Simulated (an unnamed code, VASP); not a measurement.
# Cross-check of KNaH2 (CuAu-ordered zincblende type (invented)) between VASP and the unnamed code, part 2 of 3

Aim: how closely do two programs agree when they are given the same cell, functional and k mesh? The cell is generated by rule, not measured, and may not be a known phase. The cell is taken from a series of runs on this material, whose earlier steps may have relaxed, scaled, displaced or heated it; both programs get it as it stands.

VASP 6.6.1 and the unnamed code.

So far: Set-up; VASP: zone-centre phonons, PBEsol.

### Step 2. VASP: zone-centre phonons, PBEsol (continued)

Level of this step: PBEsol; plane waves and PAW (Na_pv, K_sv, H); invented cell (VASP).

Parts of OUTCAR (step 2):

```text
ion  position               nearest neighbor table
   1  0.000  0.000  0.000-
   2  0.500  0.500  0.500-
   3  0.000  0.500  0.131-
   4  0.500  0.000  0.869-

  LATTYP: Found a simple tetragonal cell.
 ALAT       =     4.4303778970
 C/A-ratio  =     0.8745142083

 Subroutine GETGRP returns: Found  8 space group operations
 (whereof  8 operations were pure point group operations)

The static configuration has the point symmetry D_2d.

 Found     40 irreducible k-points:

   k-points           NKPTS =     40   k-points in BZ     NKDIM =     40   number of bands    NBANDS=     15

   dimension x,y,z NGX =    32 NGY =   32 NGZ =   28
   dimension x,y,z NGXF=    64 NGYF=   64 NGZF=   56

   ENCUT  =  500.0 eV  36.75 Ry    6.06 a.u.   8.08  8.08  7.06*2*pi/ulx,y,z

   NELECT =      18.0000    total number of electrons

 k-points in reciprocal lattice and weights: Automatic mesh
   0.00000000  0.00000000  0.00000000       0.005
   0.16666667  0.00000000  0.00000000       0.019
   0.33333333  0.00000000  0.00000000       0.019
   0.50000000  0.00000000  0.00000000       0.009
   0.16666667  0.16666667  0.00000000       0.019
   0.33333333  0.16666667  0.00000000       0.037
   0.50000000  0.16666667  0.00000000       0.019
   0.33333333  0.33333333  0.00000000       0.019
   0.50000000  0.33333333  0.00000000       0.019
[...]
0.50000000  0.33333333  0.50000000       0.019
   0.50000000  0.50000000  0.50000000       0.005

 average (electrostatic) potential at core
       1 -49.4150       2 -37.3214       3 -33.8820       4 -33.8820

  Total        0.2429177      0.2429177      0.0006852      0.0000000      0.0000000      0.0000000
  in kB        5.1177676      5.1177676      0.0144365      0.0000000      0.0000000      0.0000000
  external PRESSURE =       3.4166572 kB  Pullay stress =       0.0000000 kB

  energy-cutoff  :      500.00
  volume of cell :       76.05
[...]
4.430377897  0.000000000  0.000000000     0.225714380  0.000000000  0.000000000
     0.000000000  4.430377897  0.000000000     0.000000000  0.225714380  0.000000000
     0.000000000  0.000000000  3.874428419     0.000000000  0.000000000  0.258102587

 POSITION                                       TOTAL-FORCE (eV/Angst)
 -----------------------------------------------------------------------------------
      0.00000      0.00000      0.00000         0.000000      0.000000      0.000000
      2.21519      2.21519      1.93721        -0.000000      0.000000      0.000000
      0.00000      2.21519      0.50813         0.000000      0.000000     -0.000877
      2.21519      0.00000      3.36630         0.000000     -0.000000      0.000877
 -----------------------------------------------------------------------------------
    total drift:                                0.000000      0.000000     -0.000000

 MACROSCOPIC STATIC DIELECTRIC TENSOR (including local field effects in DFT)
 ------------------------------------------------------
           2.977451    -0.000000     0.000000
           0.000000     2.977451     0.000000
           0.000000     0.000000     3.026888
 ------------------------------------------------------

 PIEZOELECTRIC TENSOR (including local field effects)  for field in x, y, z        (C/m^2)
          XX          YY          ZZ          XY          YZ          ZX
  --------------------------------------------------------------------------------
  x     0.00000     0.00000     0.00000     0.00000     0.00000    -0.04303
  y     0.00000     0.00000     0.00000     0.00000     0.04303     0.00000
  z    -0.03237     0.03237     0.00000     0.00000     0.00000     0.00000

 BORN EFFECTIVE CHARGES (including local field effects) (in |e|, cummulative output)
 ---------------------------------------------------------------------------------
 ion    1
    1     1.00174     0.00000    -0.00000
    2     0.00000     1.00174     0.00000
    3     0.00000     0.00000     0.84611
 ion    2
    1     0.89792     0.00000     0.00000
    2     0.00000     0.89792     0.00000
    3     0.00000     0.00000     1.04874
 ion    3
    1    -0.93180     0.00000     0.00000
    2     0.00000    -0.96786     0.00000
    3     0.00000     0.00000    -0.94743
 ion    4
    1    -0.96786     0.00000     0.00000
    2     0.00000    -0.93180     0.00000
    3     0.00000     0.00000    -0.94743

 Eigenvectors and eigenvalues of the dynamical matrix
 ----------------------------------------------------

   1 f  =   24.314053 THz   152.769703 2PiTHz  811.029524 cm-1   100.554800 meV
             X         Y         Z           dx          dy          dz
      0.000000  0.000000  0.000000     0.010053   -0.085672   -0.000000
      2.215189  2.215189  1.937214    -0.001654    0.014092    0.000000
      0.000000  2.215189  0.508132     0.060995    0.841827    0.000000
      2.215189  0.000000  3.366297    -0.098779   -0.519814    0.000000

   2 f  =   24.314053 THz   152.769703 2PiTHz  811.029524 cm-1   100.554800 meV
             X         Y         Z           dx          dy          dz
      0.000000  0.000000  0.000000     0.085672    0.010053   -0.000000
      2.215189  2.215189  1.937214    -0.014092   -0.001654    0.000000
      0.000000  2.215189  0.508132     0.519814   -0.098779    0.000000
      2.215189  0.000000  3.366297    -0.841827    0.060995   -0.000000

   3 f  =   18.216824 THz   114.459678 2PiTHz  607.647826 cm-1    75.338695 meV
             X         Y         Z           dx          dy          dz
      0.000000  0.000000  0.000000    -0.042974   -0.135449    0.000000
      2.215189  2.215189  1.937214    -0.032552   -0.102599   -0.000000
      0.000000  2.215189  0.508132     0.254890    0.484004    0.000000
      2.215189  0.000000  3.366297     0.153562    0.803375   -0.000000

   4 f  =   18.216824 THz   114.459678 2PiTHz  607.647826 cm-1    75.338695 meV
             X         Y         Z           dx          dy          dz
      0.000000  0.000000  0.000000    -0.135449    0.042974   -0.000000
      2.215189  2.215189  1.937214    -0.102599    0.032552    0.000000
      0.000000  2.215189  0.508132     0.803375   -0.153562   -0.000000
      2.215189  0.000000  3.366297     0.484004   -0.254890    0.000000

   5 f  =   13.234499 THz    83.154807 2PiTHz  441.455355 cm-1    54.733464 meV
             X         Y         Z           dx          dy          dz
      0.000000  0.000000  0.000000     0.000000   -0.000000   -0.000000
      2.215189  2.215189  1.937214     0.000000   -0.000000   -0.000000
      0.000000  2.215189  0.508132    -0.000000    0.000000   -0.707107
      2.215189  0.000000  3.366297    -0.000000    0.000000    0.707107

   6 f  =   11.035142 THz    69.335840 2PiTHz  368.092704 cm-1    45.637658 meV
             X         Y         Z           dx          dy          dz
      0.000000  0.000000  0.000000    -0.000000    0.000000   -0.135169
      2.215189  2.215189  1.937214    -0.000000    0.000000   -0.121314
      0.000000  2.215189  0.508132     0.000000   -0.000000    0.695346
      2.215189  0.000000  3.366297     0.000000   -0.000000    0.695346

   7 f  =    4.750419 THz    29.847763 2PiTHz  158.456923 cm-1    19.646146 meV
             X         Y         Z           dx          dy          dz
      0.000000  0.000000  0.000000    -0.382940   -0.686303   -0.000000
      2.215189  2.215189  1.937214     0.298065    0.534191    0.000000
      0.000000  2.215189  0.508132    -0.000009   -0.078797   -0.000000
      2.215189  0.000000  3.366297    -0.043967   -0.000017   -0.000000

   8 f  =    4.750419 THz    29.847763 2PiTHz  158.456923 cm-1    19.646146 meV
             X         Y         Z           dx          dy          dz
      0.000000  0.000000  0.000000    -0.686303    0.382940    0.000000
      2.215189  2.215189  1.937214     0.534191   -0.298065   -0.000000
      0.000000  2.215189  0.508132    -0.000017    0.043967   -0.000000
      2.215189  0.000000  3.366297    -0.078797    0.000009   -0.000000

   9 f  =    3.448308 THz    21.666356 2PiTHz  115.023160 cm-1    14.261048 meV
             X         Y         Z           dx          dy          dz
      0.000000  0.000000  0.000000    -0.000000   -0.000000    0.796658
      2.215189  2.215189  1.937214    -0.000000    0.000000   -0.603412
      0.000000  2.215189  0.508132    -0.000000   -0.000000    0.024794
      2.215189  0.000000  3.366297     0.000000    0.000000    0.024794

  10 f/i=    0.021766 THz     0.136761 2PiTHz    0.726042 cm-1     0.090018 meV
             X         Y         Z           dx          dy          dz
      0.000000  0.000000  0.000000     0.374728   -0.462915   -0.000000
      2.215189  2.215189  1.937214     0.493021   -0.609048   -0.000000
      0.000000  2.215189  0.508132     0.078818   -0.097038   -0.000000
      2.215189  0.000000  3.366297     0.078551   -0.097367   -0.000000

  11 f/i=    0.021766 THz     0.136761 2PiTHz    0.726042 cm-1     0.090018 meV
             X         Y         Z           dx          dy          dz
      0.000000  0.000000  0.000000    -0.462915   -0.374728   -0.000000
      2.215189  2.215189  1.937214    -0.609048   -0.493021   -0.000000
      0.000000  2.215189  0.508132    -0.097367   -0.078551   -0.000000
      2.215189  0.000000  3.366297    -0.097038   -0.078818   -0.000000

  12 f/i=    0.046986 THz     0.295220 2PiTHz    1.567273 cm-1     0.194317 meV
             X         Y         Z           dx          dy          dz
      0.000000  0.000000  0.000000    -0.000000   -0.000000    0.589122
      2.215189  2.215189  1.937214    -0.000000   -0.000000    0.788148
      0.000000  2.215189  0.508132    -0.000000   -0.000000    0.126012
      2.215189  0.000000  3.366297    -0.000000   -0.000000    0.126012

 MACROSCOPIC STATIC DIELECTRIC TENSOR IONIC CONTRIBUTION
 ------------------------------------------------------
           3.177507     0.000000    -0.000000
           0.000000     3.177507     0.000000
          -0.000000     0.000000     8.767620
 ------------------------------------------------------

 ELASTIC MODULI CONTR FROM IONIC RELAXATION (kBar)
 Direction    XX          YY          ZZ          XY          YZ          ZX
 --------------------------------------------------------------------------------
 XX        -175.0194    174.9596      1.3726      0.0000      0.0000      0.0000
 YY         174.9596   -175.0194      1.3726      0.0000     -0.0000     -0.0000
 ZZ           1.3726      1.3726    -63.0746      0.0000      0.0000      0.0000
 XY           0.0000      0.0000      0.0000      0.0000      0.0000      0.0000
 YZ           0.0000     -0.0000      0.0000      0.0000    -71.3502      0.0000
 ZX           0.0000     -0.0000      0.0000      0.0000      0.0000    -72.9577
 --------------------------------------------------------------------------------

 PIEZOELECTRIC TENSOR IONIC CONTR  for field in x, y, z        (C/m^2)
          XX          YY          ZZ          XY          YZ          ZX
  --------------------------------------------------------------------------------
  x     0.00000    -0.00000    -0.00000     0.00000     0.00000    -0.42142
  y    -0.00000     0.00000    -0.00000     0.00000     0.41921    -0.00000
  z    -1.14944     1.14944    -0.00000     0.00000     0.00000     0.00000
```

(Part 2 of 3 ends here.)

[Lines on the potential files, build, host, timing and source positions are cut from VASP's logs without a mark.]

[Logs are printed without paths, hosts, clocks, repeated set-up lines and the standing remarks that a program may print on its own settings, such as how far it seeks lower states.]

[Hosts, paths, dates, database ids (printed as entryN), source tags and the programs' standing remarks are cut or masked in the printed files.]

[VASP runs that did not converge can be left out without a line of their own.]
